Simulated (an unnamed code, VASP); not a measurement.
## MoS2 (2H-MoS2 bilayer, 2H (AA')): VASP beside the unnamed code

Aim: how closely do two programs agree when they are given the same cell, functional and k mesh? Of the first pair: The structure shown is the start of the unnamed-code relaxation below; VASP solves that cell, so the two are compared at the walk's first step.

Method: plane waves, with VASP 6.6.1 beside it; PBE with D3(BJ), in the unnamed code.

### 1. Starting point

The cell holds 6 atoms: 4 S and 2 Mo. Cell: a = 3.180 Å, b = 3.180 Å, c = 42.850 Å, α = 90.0°, β = 90.0°, γ = 120.0°. Vacuum lies along c. The height across the vacuum is the one that the program set for its solve, not the one typed.

### 2. The unnamed code: relaxation, PBE with D3(BJ)

The unnamed code runs on its default PAW (the set named soft_2) files.

The two programs are compared at the cell with which this relaxation starts, whose forces are those of its first step.

Contents of input.yaml:

```yaml
crystal:
  lattice:
    - [3.18, 0.0, 0.0]
    - [-1.59, 2.753960784, 0.0]
    - [0.0, 0.0, 27.525195476]
  atoms:
    - { symbol: S, position: [0.3333333333, 0.6666666667, 0.3269731548] }
    - { symbol: Mo, position: [0.0, 0.0, 0.3862388145] }
    - { symbol: S, position: [0.3333333333, 0.6666666667, 0.4455044742] }
    - { symbol: S, position: [0.0, 0.0, 0.5544955258] }
    - { symbol: Mo, position: [0.3333333333, 0.6666666667, 0.6137611855] }
    - { symbol: S, position: [0.0, 0.0, 0.6730268452] }
  periodic: [true, true, false]
kpoints:
  mp_grid: { grid: [12, 12, 1] }
hamiltonian:
  xc: pbe
  dispersion: d3bj
scf:
  occupations: { method: fermi_dirac, width: 0.05 }
  convergence: { dr2_threshold: 1.0e-09 }
relax:
  f_tol: 0.004
  max_steps: 90
  cell: {}
output:
  write_potential: true
  write_density: true
  volumetric_format: npy
```

Launch:

```
$ dft run input.yaml --threads 8 --pin off --max-ram 12288MiB --backend cpu --events-out ev --progress --plain --runs-dir out
```

Numbers of over 12 decimals in the logs are rounded to 6 here.

The program printed:

```text
Warning: crystal.periodic: the lattice vector that does not repeat stood 0.000° off the slab's normal, 27.525 Å along it as the deck builds it. The run solves the slab on a vector along the normal, 42.850 Å long, with every atom where it was (on the deck's vector they left 18.00 Å outside them, and the widest stretch free of ions among them is 3.00 Å). A fractional position that the run reports is one of the run's ce [...]
Warning: relax.cell: scf.convergence.dr2_threshold = 1e-9 eV is looser than the 1.57383960337e-10 eV advised for a relaxation that steers and ends on the stress (1e-10 eV for each atom of the cell: 6, times the square of relax.cell.stress_2d_tol = 0.05 N/m over 19.5 Å (the atoms' height at the walk's start and 5 Å past either face), 2.561e-2 GPa, over a crystal's default 0.05). What an SCF threshold leaves in a stress goes as its square root, and in the free energy as the threshold itself, and one threshold admits the most on a small cell: [figures from the program's tests cut] Set scf.convergence.dr2_threshold to 1.57383960337e-10 eV or tighter. [rest of the remark cut]
crystal.periodic: the lattice vector that does not repeat stood 0.000° off the slab's normal, 27.525 Å along it as the deck builds it. The run solves the slab on a vector along the normal, 42.850 Å long, with every atom where it was (on the deck's vector they left 18.00 Å outside them, and the widest stretch free of ions among them is 3.00 Å). A fractional position that the run reports is one of the run's cell, which [...]
Engine: dft, aarch64-unknown-linux-gnu
Pseudopotentials: kind: paw
Pseudopotential: S, paw, valence charge 6, recommended cutoff 420 eV (normal), S.paw
Pseudopotential: Mo, paw, valence charge 14, recommended cutoff 420 eV (normal), Mo.paw
Functional definition: PBE
  parameter kappa = 0.804
  parameter beta = 0.066725
  exchange = pbe_x(kappa = kappa, mu = beta*pi^2/3)
  correlation = pbe_c(beta = beta)
Crystal: 6 atoms, lattice volume = 375.266 Å³
Basis set: ecut = 420 eV, 7367 PW (Γ), exchange–correlation on 48×48×576 points (8 copies of the dense FFT grid, shifted against one another)
[...]
SCF iter   7: F=—  HF=-13527.799775 eV  |F-HF|=—  |Δ(HF+E_count)|=   1.92e-5  Δρ=1.44e-5  dr2=1.49e-6  ethr=6.57e-9  ⟨swp⟩=3.1  Hψ=1291  notcnv=0
SCF iter   8: F=—  HF=-13527.799775 eV  |F-HF|=—  |Δ(HF+E_count)|=   2.79e-7  Δρ=5.46e-6  dr2=1.72e-7  ethr=2.87e-9  ⟨swp⟩=3.3  Hψ=1318  notcnv=0
SCF iter   9: F=—  HF=-13527.799775 eV  |F-HF|=—  |Δ(HF+E_count)|=   3.60e-8  Δρ=1.30e-6  dr2=1.50e-8  ethr=3.30e-10  ⟨swp⟩=2.7  Hψ=1166  notcnv=0
SCF iter  10: F=-13527.799775 eV  HF=-13527.799775 eV  |F-HF|=1.93e-10  |Δ(HF+E_count)|=  7.95e-10  Δρ=1.80e-7  dr2=2.61e-10  ethr=1.92e-12  ⟨swp⟩=11.3  Hψ=6246  notcnv=0
SCF 5 converged in 10 iterations: F = -13527.799775 eV  dr2 = 2.61e-10
relax step   5: F+E_penalty+E_count = -13527.79977468 eV  Δ(F+E_penalty+E_count) = -1.198e-3 eV  max|allowed force component| = 5.863e-3 eV/Å  Δτ_max = 0.0304 Å  P = +0.010 N/m  Ω = 368.582 Å³  energy of the carried Pulay correction = +2.003e-4 eV  fix = [c, alpha, beta]  reactions: c +0.000 N/m  (10 SCF iters, accepted)
[...]
relax step   6: F+E_penalty+E_count = -13527.79980923 eV  Δ(F+E_penalty+E_count) = -3.456e-5 eV  max|allowed force component| = 6.251e-4 eV/Å  Δτ_max = 0.0054 Å  P = -0.009 N/m  Ω = 368.631 Å³  energy of the carried Pulay correction = +1.988e-4 eV  fix = [c, alpha, beta]  reactions: c -0.000 N/m  (9 SCF iters, accepted)
[...]
relax step   7: F+E_penalty+E_count = -13527.79959859 eV  Δ(F+E_penalty+E_count) = +2.106e-4 eV  max|allowed force component| = 6.206e-4 eV/Å  Δτ_max = 0.0000 Å  P = -0.007 N/m  Ω = 368.631 Å³  fix = [c, alpha, beta]  reactions: c -0.000 N/m  stress off target by 6.91e-3 N/m on what of the cell is left free  SCF on the basis re-selected at this cell (its energy is not comparable with the rows above)  (5 SCF iters)
basis re-selected at this cell: Δ(F+E_penalty+E_count) = +2.106e-4 eV, ΔP = +0.002 N/m vs the last step (what re-selecting the basis moved, of the pressure what is left beyond the Pulay correction that the steps carried, after the strain that the cell walked since its last selection, with what the two solves' SCF thresholds leave and, on support functions, any second-order correction that the steps lacked; it is no m [...]
SCF converged after 5 iterations
Free energy (F): -13527.799599 eV
Harris-Foulkes:  -13527.799599 eV  (|F-HF|=2.33e-10)
Internal energy: -13527.799598 eV  (E = F + TS)
E sigma→0 (E₀):  -13527.799598 eV
Entropy (-TS):   -0.000000 eV (-0.000 meV/atom)
Fermi energy:    -4.866125 eV
--- Per-component energies (eV) ---
  E_band       = -1152.434703
  E_kinetic    = 1313.415524
  E_local      = -201712.367199  (includes V_loc(G=0)·N_el)
  E_nonlocal   = 398.408910
  E_hartree    = 99982.809227
  E_xc         = -757.545381
  E_vxc        = -810.724896  (∫ρ·V_xc dr)
  E_paw        = -8803.142542  (= ΣΔE_a)
  E_vpaw       = -306.785285  (= ΣTr[D̂ρ^β])
  E_aug_tail   = 0.000080  (compensation charges beyond the density's cutoff)
  E_ewald      = 96052.873817
  E_disp       = -2.252034  (pairwise vdW)
  E_smearing   = -0.000000  (= −TS)
  E_closure    = 0.000000  (closes the sum)
  Σ components = -13527.799599   (vs F -13527.799599, Δ=0.00e0)
--- Forces (eV/Å), atoms counted from 1 ---
  atom   1  S      0.00000000    -0.00000000     0.00007543
  atom   2  Mo     0.00000000    -0.00000000     0.00062060
  atom   3  S      0.00000000    -0.00000000    -0.00012638
  atom   4  S     -0.00000000     0.00000000     0.00012638
  atom   5  Mo    -0.00000000     0.00000000    -0.00062060
  atom   6  S     -0.00000000     0.00000000    -0.00007543
  max |Σ_I F_I| component: 9.25e-18 eV/Å
--- 2D stress c σ (N/m, compression-positive) ---
       -0.006914       0.000000       0.000000
        0.000000      -0.006914      -0.000000
        0.000000      -0.000000      -0.000000
  P = ½ c Tr σ = -0.0069 N/m
--- Band table (eV; the first three rows and the last of 19) ---
  k-point 0: bands = ["-66.7512", "-66.7512", "-40.9101", "-40.9101", "-40.6676", "-40.6676", "-40.6676", "-40.6676", "-20.2169", "-20.0421", "-18.9381", "-18.6741", "-11.9609", "-11.3591", "-8.5080", "-8.5080", "-8.4995", "-8.4995", "-8.3504", "-7.3915", "-7.3915", "-7.3622", "-7.3622", "-7.2075", "-6.1877", "-5.4246", "-3.1042", "-3.1042", "-3.0806", "-3.0806", "-2.8995", "-2.8995"]
  k-point 1: bands = ["-66.7483", "-66.7483", "-40.9046", "-40.9045", "-40.6959", "-40.6959", "-40.6740", "-40.6740", "-20.1101", "-19.9359", "-18.8891", "-18.6332", "-11.8413", "-11.2405", "-8.7482", "-8.7341", "-8.6207", "-8.3988", "-8.3866", "-7.9463", "-7.5624", "-7.5302", "-7.2348", "-6.8492", "-6.2021", "-5.5768", "-3.2223", "-3.2082", "-3.1302", "-3.0771", "-3.0515", "-2.9303"]
  k-point 2: bands = ["-66.7406", "-66.7406", "-40.8893", "-40.8893", "-40.7725", "-40.7725", "-40.6915", "-40.6915", "-19.8052", "-19.6344", "-18.7492", "-18.5173", "-11.5356", "-10.9511", "-9.3156", "-9.2667", "-9.1317", "-8.6497", "-8.0985", "-8.0723", "-7.9593", "-7.9253", "-7.2089", "-6.7955", "-6.3405", "-6.0678", "-3.6765", "-3.4502", "-3.3217", "-3.3088", "-3.1827", "-3.0636"]
  k-point 18: bands = ["-66.7032", "-66.7032", "-40.9761", "-40.9761", "-40.9297", "-40.9297", "-40.8160", "-40.8160", "-17.8814", "-17.8814", "-17.8339", "-17.8339", "-11.4841", "-11.3804", "-10.6373", "-10.6373", "-10.1396", "-9.9819", "-9.5551", "-9.5551", "-8.8689", "-8.8689", "-8.0704", "-8.0704", "-5.9822", "-5.8823", "-4.1396", "-4.1396", "-3.2104", "-2.6210", "-2.3290", "-2.3290"]
  the weakly bound empty levels are not read free of the cell's end (no_gap_told)
--- Relaxed structure (6 steps of the walk, 6 accepted, 1 SCFs on fresh bases) ---
  F+E_penalty+E_count = -13527.79959859 eV   max|allowed force component| = 6.206e-4 eV/Å   (the final SCF, on the basis selected at the relaxed cell)
  cell:  # Å, volume = 368.6305 Å³
    - [3.151759, 0, 0]
    - [-1.575879, 2.729503, 0]
    - [0, 0, 42.850391]
  atoms:
    - { symbol: S, position: [0.333333, 0.666667, 0.213888] }
    - { symbol: Mo, position: [-2.9386734413368294e-17, -5.4147539565004454e-17, 0.250471] }
    - { symbol: S, position: [0.333333, 0.666667, 0.287018] }
    - { symbol: S, position: [-3.031194718499636e-17, -5.599796510826064e-17, 0.355338] }
    - { symbol: Mo, position: [0.333333, 0.666667, 0.391885] }
    - { symbol: S, position: [-3.11784793658279e-17, -5.773102946992377e-17, 0.428468] }
```

It took 17 s on 8 threads of Arm Neoverse V2, shared host.

### 3. VASP: single point, PBE with D3(BJ), start cell, pair 1

The same cell, functional, mesh and smearing now go to VASP, with its own data sets.

Lines of VASP's logs that name or quote its potential files are left out.

Contents of INCAR:

```
SYSTEM = MoS2
PREC = Accurate
ENCUT = 400
EDIFF = 1E-06
NELM = 120
ISMEAR = -1
SIGMA = 0.05
LREAL = .FALSE.
ALGO = Normal
GGA = PE
IVDW = 12
NBANDS = 32
LASPH = .TRUE.
LORBIT = 11
LWAVE = .FALSE.
LCHARG = .FALSE.
ISIF = 2
LDIPOL = .TRUE.
IDIPOL = 3
DIPOL = 0.5 0.5 0.321
LVHAR = .TRUE.
GGA_COMPAT = .FALSE.
EFERMI = MIDGAP
NELMDL = -8
KPAR = 2
```

Contents of POSCAR:

```
MoS2
1.0
    3.1800000000      0.0000000000      0.0000000000
   -1.5900000000      2.7539610000      0.0000000000
    0.0000000000      0.0000000000     42.8503910000
S Mo
4 2
Direct
    0.3333333333      0.6666666667      0.2100330893
    0.3333333333      0.6666666667      0.2861723712
    0.0000000000      0.0000000000      0.3561834010
    0.0000000000      0.0000000000      0.4323226596
    0.0000000000      0.0000000000      0.2481027303
    0.3333333333      0.6666666667      0.3942530419
```

Contents of KPOINTS:

```
Automatic mesh
0
Gamma
12 12 1
0 0 0
```

Potentials, in the order of the species: S and Mo_sv (PBE family, release 64).

Launch:

```
$ mpirun -np 2 vasp_std
```

The program printed:

```text
[banner, memory and clock lines left out]
running    2 mpi-ranks, on    1 nodes
 distrk:  each k-point on    1 cores,    2 groups
 distr:  one band on    1 cores,    1 groups

 POSCAR found type information on POSCAR S Mo
 POSCAR found :  2 types and       6 ions
 LDA part: xc-table for (Slater+PW92), standard interpolation
 POSCAR, INCAR and KPOINTS ok, starting setup
 FFT: planning ... GRIDC
 FFT: planning ... GRID_SOFT
 FFT: planning ... GRID
 WAVECAR not read
 entering main loop
       N       E                     dE             d eps       ncg     rms          rms(c)
DAV:   1     0.385128627567E+03    0.38513E+03   -0.23536E+04  1592   0.105E+03
DAV:   2    -0.122037888868E+02   -0.39733E+03   -0.39116E+03  1696   0.275E+02
DAV:   3    -0.457718111548E+02   -0.33568E+02   -0.33313E+02  1504   0.759E+01
DAV:   4    -0.466173786534E+02   -0.84557E+00   -0.84007E+00  1592   0.127E+01
DAV:   5    -0.466430586792E+02   -0.25680E-01   -0.25658E-01  1512   0.211E+00
DAV:   6    -0.466444296327E+02   -0.13710E-02   -0.13703E-02  1672   0.435E-01
DAV:   7    -0.466444786512E+02   -0.49019E-04   -0.49013E-04  1616   0.761E-02
DAV:   8    -0.466444798226E+02   -0.11714E-05   -0.11710E-05  1328   0.876E-03    0.301E+01
DAV:   9    -0.446162564065E+02    0.20282E+01   -0.24262E+01  1320   0.258E+01    0.130E+01
DAV:  10    -0.441293790804E+02    0.48688E+00   -0.15114E+01  1376   0.190E+01    0.792E+00
DAV:  11    -0.434974457034E+02    0.63193E+00   -0.25831E+00  1464   0.862E+00    0.305E+00
DAV:  12    -0.435250424377E+02   -0.27597E-01   -0.26661E-01  1616   0.246E+00    0.170E+00
DAV:  13    -0.434976249329E+02    0.27418E-01   -0.14476E-01  1392   0.204E+00    0.374E-01
DAV:  14    -0.434972421440E+02    0.38279E-03   -0.67883E-03  1496   0.434E-01    0.266E-01
[...]
DAV:  21    -0.434969028801E+02   -0.68982E-04   -0.58597E-06  1160   0.918E-03    0.352E-03
DAV:  22    -0.434969310006E+02   -0.28120E-04   -0.11730E-06  1000   0.468E-03    0.420E-03
DAV:  23    -0.434969713440E+02   -0.40343E-04   -0.10246E-06  1008   0.318E-03    0.271E-03
DAV:  24    -0.434969781284E+02   -0.67844E-05   -0.15764E-07   864   0.145E-03    0.132E-03
DAV:  25    -0.434969898556E+02   -0.11727E-04   -0.25755E-07   864   0.152E-03    0.882E-04
DAV:  26    -0.434969940330E+02   -0.41774E-05   -0.11969E-07   848   0.951E-04    0.543E-04
DAV:  27    -0.434969962416E+02   -0.22086E-05   -0.67005E-08   832   0.686E-04    0.175E-04
DAV:  28    -0.434969969644E+02   -0.72282E-06   -0.27683E-08   720   0.439E-04
   1 F= -.45654070E+02 E0= -.45654070E+02  d E =-.182714E-06
```

Hardware: 2 MPI ranks of Intel Xeon 6975P-C (Granite Rapids), shared host.

(Part 1 of 2 ends here.)

[Lines on the potential files, build, host, timing and source positions are cut from VASP's logs without a mark.]

[Logs are printed without paths, hosts, clocks, repeated set-up lines and the standing remarks that a program may print on its own settings, such as how far it seeks lower states.]

[Hosts, paths, dates, database ids (printed as entryN), source tags and the programs' standing remarks are cut or masked in the printed files.]

[VASP runs that did not converge can be left out without a line of their own.]
